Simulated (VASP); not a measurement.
# LuP5 (P-62m) in VASP: further runs, part 2 of 2

VASP 6.6.1.

## 3. Relaxation of cell and atoms, PBEsol

This run uses another cell than the first one, of 19.58 Å³/atom.

INCAR reads:

```
PREC = Accurate ; ENCUT = 600
EDIFF = 1E-6 ; ISMEAR = -1
SIGMA = 0.03 ; LREAL = False
LASPH = True ; NELM = 100
ALGO = Normal ; ISIF = 3
LWAVE = False ; LCHARG = False
GGA = PS ; IBRION = 2
NSW = 100 ; EDIFFG = -0.01
```

KPOINTS reads:

```
regular mesh
0
Gamma
  6 6 4
```

POSCAR reads:

```
LuP5
1.0
    5.2553953300      0.0000000000      0.0000000000
   -2.6276976700      4.5513058600      0.0000000000
    0.0000000000      0.0000000000      4.9113134900
Lu P
1 5
Direct
    0.0000000000      0.0000000000      0.5000000000
    0.6647854300      0.6647854300      0.0000000000
    0.3333333300      0.6666666700      0.5000000000
    0.0000000000      0.3352145700      0.0000000000
    0.3352145700      0.0000000000      0.0000000000
    0.6666666700      0.3333333300      0.5000000000
```

Potentials or basis: VASP PAW PBE potentials, release 64 (Lu, P).

Started as:

```sh
cat potpaw_PBE.64/Lu/POTCAR potpaw_PBE.64/P/POTCAR > POTCAR
mpirun -np 1 vasp_std > vasp.out
```

It took 27 min on 1 thread of Intel Xeon 6975P-C (Granite Rapids), shared host; peak memory 0.36 GiB.

It converged, with:

| Quantity | Value |
| --- | --- |
| Free energy | -34.1621 eV |
| Relaxed volume | 15.44 Å³/atom |
| Relaxed cell | a = 5.104 Å, b = 5.104 Å, c = 4.104 Å, α = 90.00°, β = 90.00°, γ = 120.00° |
| Space group after relaxing (to 0.1 Å) | P-62m (No. 189) |
| Energy gained by relaxing | 334.0 meV/atom |
| Ionic steps | 39 |
| Pressure after relaxing | 0.0 GPa |
| Largest force after relaxing | 0.007 eV/Å |
| Band gap on the k mesh | zero (bands 25 and 26 overlap by 2.55 eV) |

Forces in eV/Å, atoms in the order of the input:
```
Lu   0.000  0.000  0.000
P   -0.004 -0.006  0.000
P    0.000  0.000  0.000
P   -0.004  0.006  0.000
P    0.007  0.000  0.000
P    0.000  0.000  0.000
```

The path:
| step | energy change (eV) | largest force (eV/Å) | pressure (GPa) | volume (Å³) |
| --- | --- | --- | --- | --- |
| 1 | 0.0000 | 0.1553 | -15.58 | 117.47 |
| 2 | -1.4484 | 0.0850 | 5.58 | 87.98 |
| 3 | -1.5123 | 0.0424 | -0.02 | 92.16 |
| 4 | -1.5337 | 0.1574 | 0.06 | 91.80 |
| 5 | -1.5337 | 0.1573 | 0.07 | 91.80 |
| 6 | -1.5374 | 0.1683 | -0.01 | 91.86 |
| 7 | -1.5488 | 0.1787 | -0.31 | 92.05 |
| 8 | -1.5756 | 0.2260 | -0.60 | 92.42 |
| 9 | -1.6755 | 0.2809 | -1.13 | 93.15 |
| 10 | -1.7909 | 0.3993 | -1.87 | 94.57 |
| 11 | -1.7962 | 0.2426 | -1.83 | 94.23 |
| 12 | -1.7971 | 0.2790 | -1.81 | 94.32 |
| 13 | -1.7974 | 0.2813 | -1.89 | 94.32 |
| 14 | -1.7983 | 0.2879 | -1.82 | 94.33 |
| 15 | -1.7999 | 0.3006 | -1.83 | 94.35 |
| 16 | -1.8024 | 0.3277 | -1.78 | 94.40 |
| 17 | -1.8042 | 0.3875 | -1.77 | 94.48 |
| 18 | -1.8067 | 0.3842 | -1.84 | 94.46 |
| 19 | -1.8141 | 0.3741 | -1.79 | 94.39 |
| 20 | -1.8282 | 0.3537 | -1.67 | 94.25 |
| 21 | -1.8545 | 0.3105 | -1.48 | 93.96 |
| 22 | -1.8998 | 0.2020 | -1.03 | 93.40 |
| 23 | -1.9595 | 0.0513 | 0.08 | 92.27 |
| 24 | -1.8981 | 0.5808 | 3.33 | 89.99 |
| 25 | -1.9684 | 0.1762 | 0.85 | 91.70 |
| 26 | -1.9771 | 0.1653 | 0.52 | 91.97 |
| 27 | -1.9935 | 0.1404 | -0.33 | 92.78 |
| 28 | -1.9903 | 0.0821 | -1.80 | 94.40 |
| 29 | -1.9975 | 0.1155 | -1.01 | 93.51 |
| 30 | -2.0010 | 0.0947 | -0.57 | 93.08 |
| 31 | -2.0023 | 0.0735 | -0.04 | 92.66 |
| 32 | -2.0023 | 0.0701 | 0.05 | 92.59 |
| 33 | -2.0032 | 0.0493 | 0.08 | 92.56 |
| 34 | -2.0038 | 0.0106 | 0.10 | 92.48 |
| 35 | -2.0039 | 0.0083 | 0.07 | 92.58 |
| 36 | -2.0037 | 0.0003 | -0.27 | 92.88 |
| 37 | -2.0039 | 0.0060 | -0.06 | 92.67 |
| 38 | -2.0039 | 0.0065 | -0.06 | 92.65 |
| 39 | -2.0039 | 0.0074 | 0.00 | 92.61 |

Final structure:
```cif
data_structure
_symmetry_space_group_name_H-M 'P 1'
_symmetry_Int_Tables_number 1
_cell_length_a 5.1044
_cell_length_b 5.1044
_cell_length_c 4.1044
_cell_angle_alpha 90.000
_cell_angle_beta 90.000
_cell_angle_gamma 120.000
_cell_volume 92.61
loop_
_atom_site_label
_atom_site_type_symbol
_atom_site_fract_x
_atom_site_fract_y
_atom_site_fract_z
_atom_site_occupancy
Lu1 Lu 0.00000 0.00000 0.50000 1
P1 P 0.60524 0.60524 0.00000 1
P2 P 0.33333 0.66667 0.50000 1
P3 P 0.00000 0.39476 0.00000 1
P4 P 0.39476 0.00000 0.00000 1
P5 P 0.66667 0.33333 0.50000 1
```

Levels at points of the mesh, in eV from the Fermi level:
```
           k point  band 23  band 24  band 25  band 26  band 27  band 28
(0.00, 0.00, 0.00)    -2.05    -2.05    -1.56    -1.56     1.00     1.00
(0.50, 0.00, 0.00)    -2.48    -2.19    -1.13     0.12     0.53     1.20
(0.00, 0.00, 0.50)    -2.03    -2.03     0.24     2.51     3.26     3.70
(0.50, 0.00, 0.50)    -0.89    -0.77    -0.66     0.94     1.00     1.76
```

Caveat: the volume moved by over 15 % at a fixed basis, so the end points are rough; the cell is a generated MgPd5-189 type structure, which needn't be the stable form of LuP5; the PAW data sets were made with another functional, which shifts forces and pressure a little; spin-orbit coupling is left out, which moves the levels of the heavy elements.

## 4. Single point, r2SCAN+rVV10

This run uses another cell than the first one, of 16.02 Å³/atom.

POSCAR reads:

```
LuP5
1.0
    5.2289397548      0.0000000029      0.0000000000
   -2.6144698799      4.5283946611      0.0000000000
    0.0000000000      0.0000000000      4.0584952155
Lu P
1 5
Direct
    0.0000000000      0.0000000000      0.5000000000
    0.6046786124      0.6046786124      0.0000000000
    0.3333333333      0.6666666667      0.5000000000
    0.0000000000      0.3953213876      0.0000000000
    0.3953213876      0.0000000000      0.0000000000
    0.6666666667      0.3333333333      0.5000000000
```

INCAR.step1 reads:

```
SYSTEM = LuP5
PREC     = Accurate       ! precision mode
ENCUT    = 520            ! plane-wave cutoff, eV
ISMEAR   = -1             ! smearing method
SIGMA    = 0.03           ! smearing width, eV
LREAL    = .FALSE.        ! projectors in reciprocal space
LASPH    = .TRUE.         ! aspherical terms in the spheres
NELM     = 100            ! most SCF steps
NBANDS   = 34             ! bands
GGA      = PE             ! functional
ALGO     = Normal         ! electronic algorithm
EDIFF    = 1E-4           ! SCF threshold, eV
LWAVE    = .TRUE.         ! write WAVECAR
LCHARG   = .FALSE.        ! write CHGCAR
```

INCAR.step2 reads:

```
SYSTEM = LuP5
PREC     = Accurate       ! precision mode
ENCUT    = 520            ! plane-wave cutoff, eV
EDIFF    = 1E-7           ! SCF threshold, eV
ISMEAR   = -1             ! smearing method
SIGMA    = 0.03           ! smearing width, eV
LREAL    = .FALSE.        ! projectors in reciprocal space
LASPH    = .TRUE.         ! aspherical terms in the spheres
NELM     = 100            ! most SCF steps
ALGO     = Normal         ! electronic algorithm
ISIF     = 2              ! what is computed and relaxed
LWAVE    = .FALSE.        ! write WAVECAR
LCHARG   = .FALSE.        ! write CHGCAR
METAGGA  = R2SCAN         ! meta-GGA
LMIXTAU  = .TRUE.       
LUSE_VDW = .TRUE.       
IVDW_NL  = 2            
BPARAM   = 11.95        
CPARAM   = 0.0093       
NBANDS   = 34             ! bands
ISTART   = 1
```

KPOINTS reads:

```
regular mesh
0
G
  6 6 6
  0 0 0
```

Started as:

```sh
cat potpaw_PBE.64/Lu/POTCAR potpaw_PBE.64/P/POTCAR > POTCAR
cp INCAR.step1 INCAR
mpirun -np 1 vasp_std > vasp.out
cp INCAR.step2 INCAR
mpirun -np 1 vasp_std > vasp.out
```

Run time: 4.1 min. Hardware: 1 thread of Intel Xeon 6975P-C (Granite Rapids), shared host; peak memory 0.44 GiB.

It converged, with:

```
Free energy            : -80.9672 eV
Pressure               : 0.2 GPa
Largest force          : 0.014 eV/Å
Band gap on the k mesh : zero (bands 25 and 26 overlap by 2.34 eV)
```

Forces in eV/Å, atoms in the order of the input:
```
Lu   0.000  0.000  0.000
P   -0.007 -0.012  0.000
P    0.000  0.000  0.000
P   -0.007  0.012  0.000
P    0.014  0.000  0.000
P    0.000  0.000  0.000
```

Stress tensor (GPa, compression positive):
```
0.21 0.00 0.00
0.00 0.21 0.00
0.00 0.00 0.11
```

Levels at points of the mesh, in eV from the Fermi level:
| k point | band 22 | band 23 | band 24 | band 25 | band 26 | band 27 | band 28 | band 29 |
| --- | --- | --- | --- | --- | --- | --- | --- | --- |
| (0.00, 0.00, 0.00) | -2.37 | -2.10 | -2.10 | -1.28 | -1.28 | 0.87 | 0.87 | 2.19 |
| (0.50, 0.00, 0.00) | -2.92 | -2.43 | -2.26 | -1.06 | 0.33 | 0.64 | 0.98 | 2.35 |
| (0.00, 0.00, 0.50) | -2.64 | -2.25 | -2.25 | 0.65 | 3.19 | 3.43 | 3.43 | 3.66 |
| (0.50, 0.00, 0.50) | -2.23 | -1.14 | -0.95 | -0.76 | 0.81 | 1.03 | 2.15 | 3.33 |

Caveat: the cell is a generated MgPd5-189 type structure, which needn't be the stable form of LuP5; the PAW data sets were made with another functional, which shifts forces and pressure a little; spin-orbit coupling is left out, which moves the levels of the heavy elements.

## 5. Summary

| task | level | cell | k mesh | cutoff (eV) | gap on the mesh (eV) | pressure (GPa) | largest force (eV/Å) |
| --- | --- | --- | --- | --- | --- | --- | --- |
| single point | PBEsol | a = 5.100, b = 5.100, c = 4.101 Å, angles 90.0, 90.0, 120.0°, 6 atoms, atomic positions A | 6 × 6 × 4 | 520 | none | 0.2 | 0.01 |
| relaxation of cell and atoms | PBEsol | relaxed from a = 5.255, b = 5.255, c = 4.911 Å, angles 90.0, 90.0, 120.0°, 6 atoms, atomic positions B | 6 × 6 × 4 | 600 | none | 0.0 | 0.01 |
| single point | r2SCAN+rVV10 | a = 5.229, b = 5.229, c = 4.058 Å, angles 90.0, 90.0, 120.0°, 6 atoms, atomic positions C | 6 × 6 × 6 | 520 | none | 0.2 | 0.01 |

Alike in all rows: potentials or basis VASP PAW PBE potentials, release 64 (Lu, P); no spin polarisation; smearing fermi-dirac 0.03 eV.

Caveats: some runs use coarse meshes; the cell is a generated MgPd5-189 type structure, which needn't be the stable form of LuP5; the PAW data sets were made with another functional, which shifts forces and pressure a little; spin-orbit coupling is left out, which moves the levels of the heavy elements; the volume moved by over 15 % at a fixed basis, so the end points are rough (at least some runs).

Absolute energies hang on the potentials; compare differences alone.
